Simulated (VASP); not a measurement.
Level of theory: r2SCAN meta-GGA, VASP's PBE PAW potentials (set 64) (plane waves; VASP).

The input files of a VASP run:

File POSCAR:
```
InSb
1.0
  0.0000000000   3.2778292137   3.2778292137
  3.2778292137   0.0000000000   3.2778292137
  3.2778292137   3.2778292137   0.0000000000
In Sb
1 1
Direct
  0.0000000000   0.0000000000   0.0000000000
  0.2500000000   0.2500000000   0.2500000000
```

**INCAR**
```
SYSTEM = InSb
PREC = Accurate; ENCUT = 400; LREAL = .False.
LASPH = .True.
EDIFF = 1E-6; NELM = 100; ALGO = Normal
LMAXMIX = 4; LMIXTAU = .True.
ISMEAR = 1; SIGMA = 0.1
METAGGA = R2SCAN
IBRION = 2; NSW = 60; ISIF = 3
EDIFFG = -0.01
LWAVE = .False.; LCHARG = .False.
```

File KPOINTS:
```
Automatic mesh
0
Gamma
9 9 9
0 0 0
```

POTCAR, in this order: In_d Sb (PBE.64 set). Program: vasp_std.

Unless said otherwise, spin-orbit coupling is left out, though it shifts the bands of the heavy elements here.

### Question
Predict the energy per atom (σ→0), band gap (on the k-mesh).

### Answer

| Property | Result |
|---|---|
| energy per atom (σ→0) | -24.383 eV/atom |
| band gap (on the k-mesh) | none (metal, semimetal or under 0.01 eV) |

File OSZICAR:
```
...
DAV:  17    -0.487644407569E+02   -0.85158E-02   -0.10238E-02   915   0.129E+00    0.323E-01
DAV:  18    -0.487651670112E+02   -0.72625E-03   -0.23833E-03   985   0.450E-01    0.548E-02
DAV:  19    -0.487652198088E+02   -0.52798E-04   -0.16756E-04   950   0.143E-01    0.520E-02
DAV:  20    -0.487652803352E+02   -0.60526E-04   -0.19058E-04   910   0.164E-01    0.428E-02
DAV:  21    -0.487653056320E+02   -0.25297E-04   -0.45926E-05   920   0.837E-02    0.312E-02
DAV:  22    -0.487653103921E+02   -0.47600E-05   -0.24118E-06  1057   0.213E-02    0.205E-02
DAV:  23    -0.487653108440E+02   -0.45191E-06   -0.81978E-07   645   0.992E-03
   1 F= -.48765311E+02 E0= -.48765308E+02  d E =-.487653E+02
```

The compound is InSb in the zinc blende structure. It was relaxed first. The start is the result of an earlier pass.
